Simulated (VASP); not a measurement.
Calculation: LDA (Ceperley-Alder, Perdew-Zunger), VASP's LDA PAW potentials (set 64) (plane waves; VASP).

VASP input:

### POSCAR
```
MoSe2
1.0
  1.6251091624  -2.8147720434   0.0000000000
  1.6251091624   2.8147720434   0.0000000000
  0.0000000000   0.0000000000  12.7050749393
Mo Se
2 4
Cart
  1.6251091624   0.9382592243   3.1762687348
  1.6251091624  -0.9382592243   9.5288062045
  1.6251091624   0.9382592243  11.1891549003
  1.6251091624  -0.9382592243   4.8366174307
  1.6251091624  -0.9382592243   1.5159200390
  1.6251091624   0.9382592243   7.8684575086
```

### INCAR
```
EDIFF=1E-7
LWAVE=F
ALGO=Normal   # blocked Davidson
ISMEAR=0   # Gaussian
ICHARG=11
LORBIT=11   # lm-projected
LASPH=T   # aspherical one-centre terms
LMAXMIX=4   # l cut-off of mixed one-centre charges
NELM=100
LCHARG=F
LREAL=F   # projection in real space or not
SIGMA=0.05   # width (eV)
ENCUT=400
SYSTEM=MoSe2
PREC=Accurate
```

File KPOINTS:
```
k-points along high-symmetry lines
10
Line-mode
Reciprocal
  0.000000   0.000000   0.000000 ! GAMMA
 -0.000000   0.500000   0.000000 ! M

 -0.000000   0.500000   0.000000 ! M
 -0.333333   0.666667   0.000000 ! K

 -0.333333   0.666667   0.000000 ! K
  0.000000   0.000000   0.000000 ! GAMMA

  0.000000   0.000000   0.000000 ! GAMMA
  0.000000   0.000000   0.500000 ! A

  0.000000   0.000000   0.500000 ! A
 -0.000000   0.500000   0.500000 ! L

 -0.000000   0.500000   0.500000 ! L
 -0.333333   0.666667   0.500000 ! H

 -0.333333   0.666667   0.500000 ! H
  0.000000   0.000000   0.500000 ! A

 -0.000000   0.500000   0.500000 ! L
 -0.000000   0.500000   0.000000 ! M

 -0.333333   0.666667   0.500000 ! H
 -0.333333   0.666667   0.000000 ! K
```

POTCAR, in this order: Mo_sv Se (LDA.64 set). Program: vasp_std. Read from the step before: CHGCAR.

The resulting files:

**OSZICAR**
```
       N       E                     dE             d eps       ncg     rms          rms(c)
DAV:   1     0.386788915849E+03    0.38679E+03   -0.25738E+04  6556   0.128E+03
DAV:   2    -0.211993619928E+02   -0.40799E+03   -0.39810E+03  6697   0.363E+02
DAV:   3    -0.438047760530E+02   -0.22605E+02   -0.22239E+02  7140   0.702E+01
DAV:   4    -0.442747606059E+02   -0.46998E+00   -0.46888E+00  6532   0.969E+00
DAV:   5    -0.442868643896E+02   -0.12104E-01   -0.12098E-01  7366   0.134E+00
DAV:   6    -0.442870992353E+02   -0.23485E-03   -0.23478E-03  6671   0.177E-01
DAV:   7    -0.442871044577E+02   -0.52224E-05   -0.52221E-05  7299   0.235E-02
DAV:   8    -0.442871045642E+02   -0.10650E-06   -0.10652E-06  5521   0.327E-03
DAV:   9    -0.442871045675E+02   -0.33706E-08   -0.33891E-08  4616   0.668E-04
   1 F= -.44287105E+02 E0= -.44287105E+02  d E =-.144353E-22
```

**OUTCAR**
```
 val. band max:        6.9504101194   @ k =   0.0000   0.0000   0.0000

 cond. band min:       7.6391554608   @ k =  -0.1852   0.3704   0.0000



 k-point     1 :       0.0000    0.0000    0.0000
  band No.  band energies     occupation
      1     -53.8875      2.00000
      2     -53.8875      2.00000
      3     -28.2823      2.00000
      4     -28.2814      2.00000
      5     -28.0430      2.00000
      6     -28.0430      2.00000
      7     -28.0425      2.00000
      8     -28.0424      2.00000
      9      -8.1414      2.00000
     10      -7.7803      2.00000
     11      -7.1754      2.00000
     12      -6.6330      2.00000
     13       0.1989      2.00000
     14       1.5118      2.00000
     15       3.2877      2.00000
     16       4.3328      2.00000
     17       4.3328      2.00000
     18       4.3514      2.00000
     19       4.3514      2.00000
     20       5.3582      2.00000
     21       5.3582      2.00000
     22       5.4155      2.00000
     23       5.4155      2.00000
     24       5.6629      2.00000
     25       6.2333      2.00000
     26       6.9504      2.00000
     27       9.4806      0.00000
     28       9.4818      0.00000
     29       9.5640      0.00000
     30       9.5727      0.00000
     31       9.6582      0.00000

 k-point     2 :       0.0000    0.0556    0.0000
  band No.  band energies     occupation
      1     -53.8866      2.00000
      2     -53.8866      2.00000
      3     -28.2803      2.00000
      4     -28.2797      2.00000
      5     -28.0525      2.00000
      6     -28.0524      2.00000
      7     -28.0450      2.00000
      8     -28.0448      2.00000
      9      -8.0953      2.00000
     10      -7.7351      2.00000
     11      -7.1477      2.00000
     12      -6.6112      2.00000
     13       0.2551      2.00000
     14       1.5674      2.00000
     15       3.2357      2.00000
     16       4.2120      2.00000
     17       4.2367      2.00000
     18       4.3774      2.00000
...
```

The density is held fixed in this step, so its total energy and stress have no physical meaning.

The compound is MoSe2 in the 2H layered structure. It was relaxed first.
